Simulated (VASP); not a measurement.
Output of a VASP run:

File OSZICAR:
```
       N       E                     dE             d eps       ncg     rms          rms(c)
DAV:   1     0.976207129259E+02    0.97621E+02   -0.73710E+03  8812   0.106E+03
DAV:   2    -0.569824441061E+01   -0.10332E+03   -0.96607E+02 11356   0.301E+02
DAV:   3    -0.940987734494E+01   -0.37116E+01   -0.36981E+01 11384   0.536E+01
DAV:   4    -0.951086517027E+01   -0.10099E+00   -0.10094E+00 13008   0.794E+00
DAV:   5    -0.951215906577E+01   -0.12939E-02   -0.12939E-02 11468   0.899E-01    0.611E+00
DAV:   6    -0.832918634917E+01    0.11830E+01   -0.39285E+00  9668   0.176E+01    0.391E+00
DAV:   7    -0.830006403935E+01    0.29122E-01   -0.11335E-01 12112   0.294E+00    0.240E+00
DAV:   8    -0.829488199651E+01    0.51820E-02   -0.52303E-02  9420   0.263E+00    0.196E-01
DAV:   9    -0.829644304674E+01   -0.15611E-02   -0.64856E-03 12240   0.653E-01    0.120E-01
DAV:  10    -0.829700338267E+01   -0.56034E-03   -0.10149E-03  9676   0.314E-01    0.586E-02
DAV:  11    -0.829710755265E+01   -0.10417E-03   -0.38927E-04  9448   0.158E-01    0.206E-02
DAV:  12    -0.829709793377E+01    0.96189E-05   -0.67323E-05 11344   0.684E-02    0.692E-03
DAV:  13    -0.829709742459E+01    0.50919E-06   -0.48489E-06  9612   0.217E-02
   1 F= -.82970974E+01 E0= -.82970974E+01  d E =-.159378E-10
```

**OUTCAR**
```
------------------------ aborting loop because EDIFF is reached ----------------------------------------
  FORCE on cell =-STRESS in cart. coord.  units (eV):
  Direction    XX          YY          ZZ          XY          YZ          ZX
  --------------------------------------------------------------------------------------
  Total       -0.6111030     -0.5869611     -0.6110817      0.0000060      0.0002715      0.0000935
  in kB      -26.1751115    -25.1410518    -26.1741992      0.0002590      0.0116285      0.0040034
  external PRESSURE =     -25.8301208 kB  Pullay stress =       0.0000000 kB
  volume of cell :       37.41
      direct lattice vectors                 reciprocal lattice vectors
     0.000000000  2.654415000  2.654415000    -0.188365421  0.188365421  0.188365421
     2.654415000  0.000000000  2.654415000     0.188365421 -0.188365421  0.188365421
     2.654415000  2.654415000  0.000000000     0.188365421  0.188365421 -0.188365421
  FREE ENERGIE OF THE ION-ELECTRON SYSTEM (eV)
  ---------------------------------------------------
  free  energy   TOTEN  =        -8.2970974246 eV

  energy  without entropy=       -8.2970974246  energy(sigma->0) =       -8.29709742
```
(Selected blocks of OUTCAR.)

POSCAR:
```
KF
1
    0.0000000000     2.6544150000     2.6544150000
    2.6544150000     0.0000000000     2.6544150000
    2.6544150000     2.6544150000     0.0000000000
K F
1 1
Direct
  0.0036960000  -0.0039520000   0.0040640000
  0.4963040000   0.5039520000   0.4959360000
```

Write an INCAR and KPOINTS that could have produced this output.

This is not unique; one that fits is the input of the run itself, PBE GGA, plane waves, VASP's PBE PAW potentials (set 64).

### KPOINTS
```
Automatic mesh
0
Gamma
9 9 9
0 0 0
```

**INCAR**
```
ALGO=Normal
EDIFF=1E-6
ENCUT=400
GGA=PE
ISIF=2
ISMEAR=-1
LASPH=.TRUE.
LCHARG=.FALSE.
LREAL=.FALSE.
LWAVE=.FALSE.
NELM=100
PREC=Accurate
SIGMA=0.02
SYSTEM=KF
```

POTCAR, in this order: K_sv F (PBE.64 set). Program: vasp_std.

At this cut-off the stress carries a Pulay error, which pulls relaxed volumes low.

The structure comes from a computed database's KF entry; how it stands against other phases isn't given here. The cell was not relaxed at this level, atoms are displaced from their ideal sites.
